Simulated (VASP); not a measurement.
OSZICAR of a VASP run on HfS2 (1T layered):

### OSZICAR
```
       N       E                     dE             d eps       ncg     rms          rms(c)
DAV:   1     0.784309497987E+02    0.78431E+02   -0.98357E+03   864   0.106E+03
DAV:   2    -0.221965691344E+02   -0.10063E+03   -0.99094E+02  1092   0.238E+02
DAV:   3    -0.265051254468E+02   -0.43086E+01   -0.43006E+01  1197   0.455E+01
DAV:   4    -0.265513984998E+02   -0.46273E-01   -0.46265E-01  1064   0.556E+00
DAV:   5    -0.265524467794E+02   -0.10483E-02   -0.10481E-02  1241   0.748E-01    0.550E+01
DAV:   6    -0.250085249485E+02    0.15439E+01   -0.51907E+00   987   0.114E+01    0.398E+01
DAV:   7    -0.249234219626E+02    0.85103E-01   -0.15585E+00  1106   0.790E+00    0.326E+00
DAV:   8    -0.248747931347E+02    0.48629E-01   -0.21352E-01  1022   0.308E+00    0.193E+00
DAV:   9    -0.248708270747E+02    0.39661E-02   -0.37179E-02  1127   0.119E+00    0.726E-01
DAV:  10    -0.248709061765E+02   -0.79102E-04   -0.28882E-03  1099   0.336E-01    0.283E-01
DAV:  11    -0.248709824052E+02   -0.76229E-04   -0.54699E-04  1113   0.148E-01    0.467E-01
DAV:  12    -0.248709025256E+02    0.79880E-04   -0.31506E-04  1057   0.106E-01    0.506E-02
DAV:  13    -0.248709037192E+02   -0.11936E-05   -0.17060E-05  1201   0.295E-02    0.365E-03
DAV:  14    -0.248709037225E+02   -0.33572E-08   -0.44691E-07  1120   0.473E-03    0.149E-03
DAV:  15    -0.248709037232E+02   -0.66939E-09   -0.54814E-08  1190   0.163E-03
   1 F= -.24870904E+02 E0= -.24870904E+02  d E =-.248709E+02
       N       E                     dE             d eps       ncg     rms          rms(c)
DAV:   1    -0.248709165100E+02   -0.12787E-04   -0.13454E-03   903   0.187E-01    0.504E-02
DAV:   2    -0.248709210638E+02   -0.45538E-05   -0.59470E-05  1162   0.471E-02    0.270E-02
DAV:   3    -0.248709208276E+02    0.23619E-06   -0.12681E-06  1064   0.754E-03    0.105E-02
DAV:   4    -0.248709208169E+02    0.10712E-07   -0.33161E-07  1155   0.301E-03    0.297E-03
DAV:   5    -0.248709208159E+02    0.96838E-09   -0.82380E-09   784   0.592E-04
   2 F= -.24870921E+02 E0= -.24870921E+02  d E =-.170928E-04
       N       E                     dE             d eps       ncg     rms          rms(c)
DAV:   1    -0.248709219688E+02   -0.11519E-05   -0.44672E-04   854   0.108E-01    0.288E-02
DAV:   2    -0.248709235495E+02   -0.15807E-05   -0.20407E-05  1148   0.276E-02    0.156E-02
DAV:   3    -0.248709234663E+02    0.83166E-07   -0.42517E-07  1057   0.438E-03    0.622E-03
DAV:   4    -0.248709234618E+02    0.45111E-08   -0.11609E-07  1127   0.178E-03    0.177E-03
DAV:   5    -0.248709234613E+02    0.48840E-09   -0.28727E-09   658   0.356E-04
   3 F= -.24870923E+02 E0= -.24870923E+02  d E =-.264536E-05
```

### Question
Which electronic solver shows in the log?

### Answer
It is blocked Davidson (ALGO = Normal, or the opening steps of other solvers). The INCAR had ALGO = Normal.

### Question
Can the final energy be trusted as converged?

### Answer
Self-consistency was reached. It stopped with EDIFF = 1E-8, NELM = 100, NSW = 30 and EDIFFG = -0.001 after 3 ionic steps (LDA (Ceperley-Alder, Perdew-Zunger), plane waves, VASP's LDA PAW potentials (set 64)).

The compound is HfS2 in the 1T layered structure. This run relaxes the ions in a fixed cell. Symmetry was kept, so distortions that lower it aren't found. The start is the result of an earlier pass.
